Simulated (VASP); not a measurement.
# YP3 (P1) in VASP: a series of runs, part 2 of 2

VASP 6.6.1.

### Step 3. Single point, PBE

The input, INCAR:

```
SYSTEM = YP3
PREC = Accurate ; ENCUT = 520
EDIFF = 1E-6 ; ISMEAR = -1
SIGMA = 0.1 ; LREAL = .False.
LASPH = .True. ; NELM = 100
ALGO = Fast ; ISIF = 2
LWAVE = .False. ; LCHARG = .False.
GGA = PE ; NBANDS = 51
```

The input, KPOINTS:

```
regular mesh
0
Gamma
  3 3 2
  0 0 0
```

The input, POSCAR:

```
YP3
1.0
    6.5735820000      0.0187570000     -0.0281970000
   -3.2705470000      5.6979230000      0.0336190000
   -0.0429970000     -3.7791510000      7.4596390000
Y P
3 9
Direct
    0.0827198171      0.0751053901      0.0264853946
    0.2052200216      0.3774259269      0.6439846361
    0.7712929082      0.5912101456      0.3733193057
    0.4877987575      0.0410101852      1.0017767267
    0.9556329267      0.4859093488      0.9724874347
    0.4881697481      0.5565029209      0.0267672270
    0.2887664726      0.6473290558      0.3335112856
    0.7796563937      0.0675065165      0.3175803105
    0.3066440146      0.0715542510      0.3362335441
    0.2248421561      0.9693062888      0.6860845097
    0.6667078677      0.3532227403      0.6468652392
    0.7120861003      0.9876517961      0.6496674740
```

Potentials or basis: VASP PAW PBE potentials, release 64 (Y_sv, P).

Launch:

```
cat potpaw_PBE.64/Y_sv/POTCAR potpaw_PBE.64/P/POTCAR > POTCAR
mpirun -np 1 vasp_std > vasp.out
```

OUTCAR:

```text
SYSTEM = YP3
   PREC = Accurate
   ENCUT = 520
   EDIFF = 1E-6
   ISMEAR = -1
   LREAL = .False.
   LASPH = .True.
   NELM = 100
   ISIF = 2
   GGA = PE

 ion  position               nearest neighbor table
   1  0.083  0.075  0.026-   4 2.78  10 2.94   6 2.96   9 2.98   8 3.16   7 3.16   5 3.37   5 3.37
                            12 3.64   3 4.17   2 4.26
   2  0.205  0.377  0.644-  10 2.90   9 2.91  12 2.99   8 3.06  11 3.12   6 3.15   5 3.24  11 3.46
                             7 3.58   4 3.64   3 4.03   1 4.26   3 4.29
[... 765 lines left out ...]
 -----------------------------------------------------------------------------
  energy-cutoff  :      520.00
  volume of cell :      280.34
      direct lattice vectors                 reciprocal lattice vectors
     6.573582000  0.018757000 -0.028197000     0.152068622  0.087020479  0.044962233
    -3.270547000  5.697923000  0.033619000    -0.000118996  0.174911416  0.088611733
    -0.042997000 -3.779151000  7.459639000     0.000575347 -0.000459356  0.133825345

 POSITION                                       TOTAL-FORCE (eV/Angst)
 -----------------------------------------------------------------------------------
      0.29699      0.32940      0.19776        -0.420590      0.175650      0.133128
      0.08695     -0.27932      4.81080        -0.054403     -0.061476      0.385503
      3.12052      1.97231      2.78296         0.192897      0.011528     -0.523229
      3.07238      0.23611      0.00088         0.321417      0.166116     -0.109721
      4.65093     -0.88858      7.24379        -0.102699     -0.202730     -0.549901
      1.38780      3.07891      0.20462        -0.017352      0.098204      0.801666
     -0.23323      2.43346      2.50149         0.112167      0.483529     -0.189717
      4.89070     -0.80091      2.34932         0.088319      0.026956     -0.612596
      1.76727     -0.85722      2.50194         0.329279     -0.315374     -0.065396
     -1.72164      2.93443      5.14419        -0.091345     -0.214345      0.370132
      3.19961     -0.41946      4.81846         0.418453     -0.866736      0.145131
      1.42286      3.18573      4.85941        -0.776142      0.698677      0.214999
 -----------------------------------------------------------------------------------
    total drift:                                0.000769     -0.000620      0.000260

  FREE ENERGIE OF THE ION-ELECTRON SYSTEM (eV)
  ---------------------------------------------------
  free  energy   TOTEN  =       -67.3079790720 eV

  energy  without entropy=      -67.0277562983  energy(sigma->0) =      -67.16786769
```

OSZICAR:

```text
N       E                     dE             d eps       ncg     rms          rms(c)
DAV:   1     0.369874462325E+03    0.36987E+03   -0.34026E+04  1020   0.136E+03
DAV:   2    -0.342577193945E+02   -0.40413E+03   -0.38875E+03  1218   0.288E+02
DAV:   3    -0.681382850955E+02   -0.33881E+02   -0.32700E+02  1480   0.614E+01
[... 13 lines left out ...]
RMM:  17    -0.673079618675E+02   -0.22087E-04   -0.21015E-04  1999   0.335E-02    0.411E-03
RMM:  18    -0.673079724272E+02   -0.10560E-04   -0.98292E-05  1869   0.208E-02    0.572E-03
RMM:  19    -0.673079765551E+02   -0.41278E-05   -0.36781E-05  1806   0.140E-02    0.207E-03
RMM:  20    -0.673079785051E+02   -0.19500E-05   -0.15817E-05  1403   0.919E-03    0.136E-03
RMM:  21    -0.673079790720E+02   -0.56693E-06   -0.66266E-06  1231   0.724E-03
   1 F= -.67307979E+02 E0= -.67167868E+02  d E =-.280223E+00
```

It took 4.5 min on 1 thread of Intel Xeon Platinum 8488C (Sapphire Rapids), shared host; peak memory 0.44 GiB.

What came out:

```
Free energy            : -67.3080 eV
Pressure               : -11.6 GPa
Largest force          : 1.066 eV/Å
Band gap on the k mesh : none (metal or under the smearing width)
```

Forces on the atoms (eV/Å):
```
Y   -0.421  0.176  0.133
Y   -0.054 -0.061  0.386
Y    0.193  0.012 -0.523
P    0.321  0.166 -0.110
P   -0.103 -0.203 -0.550
P   -0.017  0.098  0.802
P    0.112  0.484 -0.190
P    0.088  0.027 -0.613
P    0.329 -0.315 -0.065
P   -0.091 -0.214  0.370
P    0.418 -0.867  0.145
P   -0.776  0.699  0.215
```

Stress tensor (GPa, compression positive):
```
-10.41   1.75  -1.05
  1.75 -12.31  -0.78
 -1.05  -0.78 -12.12
```

Caveat: the k mesh is coarse (spacing up to 0.42 Å⁻¹), so the values aren't converged; forces of over 1 eV/Å show positions far from the minimum, so gaps and moduli don't describe the material at rest.

### Step 4. Single point, PBE

The input, INCAR:

```
SYSTEM = YP3
  PREC = Accurate
  ENCUT = 520
  EDIFF = 1E-6
  ISMEAR = -1
  SIGMA = 0.1
  LREAL = .False.
  LASPH = .True.
  NELM = 100
  ALGO = Fast
  ISIF = 2
  LWAVE = .False.
  LCHARG = .False.
  GGA = PE
  NBANDS = 51
```

KPOINTS is that of step 3.

The input, POSCAR:

```
YP3
1.0
    6.5735820000      0.0187570000     -0.0281970000
   -3.2705470000      5.6979230000      0.0336190000
   -0.0429970000     -3.7791510000      7.4596390000
Y P
3 9
Direct
    0.0773636005      0.0740897486      0.0284198201
    0.2095102910      0.3805174683      0.6465756513
    0.7739136464      0.5900746640      0.3706280321
    0.4894296989      0.0461761446      1.0068378716
    0.9447885624      0.4760211575      0.9654050079
    0.5021129230      0.5764909101      0.0395575483
    0.2882575651      0.6503586330      0.3258661165
    0.7771987852      0.0658167991      0.3118591904
    0.3049008389      0.0711070819      0.3335258905
    0.2255361386      0.9677954190      0.6887200746
    0.6657870249      0.3346459204      0.6450541019
    0.7078291319      0.9888810100      0.6488829375
```

Launch:

```
cat potpaw_PBE.64/Y_sv/POTCAR potpaw_PBE.64/P/POTCAR > POTCAR
mpirun -np 1 vasp_std > vasp.out
```

Wall time 5.3 min (1 thread of Intel Xeon Platinum 8488C (Sapphire Rapids), shared host); peak memory 0.45 GiB.

The run converged. Its results:

```
Free energy            : -67.6934 eV
Pressure               : -11.7 GPa
Largest force          : 1.136 eV/Å
Band gap on the k mesh : none (metal or under the smearing width)
```

Forces in eV/Å, atoms in the order of the input:
```
Y   -0.320  0.283  0.111
Y   -0.057 -0.177  0.339
Y    0.171  0.025 -0.491
P    0.298  0.142  0.001
P   -0.232 -0.260 -0.793
P   -0.126  0.150  1.101
P    0.219  0.489 -0.294
P    0.179 -0.046 -0.818
P    0.257 -0.349 -0.157
P   -0.192 -0.157  0.367
P    0.512 -0.918  0.432
P   -0.708  0.817  0.203
```

Stress tensor (GPa, compression positive):
```
-10.22   1.84  -0.82
  1.84 -12.83  -0.88
 -0.82  -0.88 -12.05
```

Levels at points of the mesh, in eV from the Fermi level:
| k point | band 35 | band 36 | band 37 | band 38 | band 39 | band 40 | band 41 | band 42 | band 43 | band 44 |
| --- | --- | --- | --- | --- | --- | --- | --- | --- | --- | --- |
| (0.00, 0.00, 0.00) | -1.01 | -0.73 | -0.31 | 0.39 | 0.70 | 0.80 | 1.08 | 1.18 | 1.25 | 1.34 |
| (0.00, 0.00, 0.50) | -0.40 | -0.23 | -0.13 | 0.05 | 0.19 | 0.40 | 0.80 | 1.07 | 1.31 | 1.39 |

Caveat: the k mesh is coarse (spacing up to 0.42 Å⁻¹), so the values aren't converged; forces of over 1 eV/Å show positions far from the minimum, so gaps and moduli don't describe the material at rest.
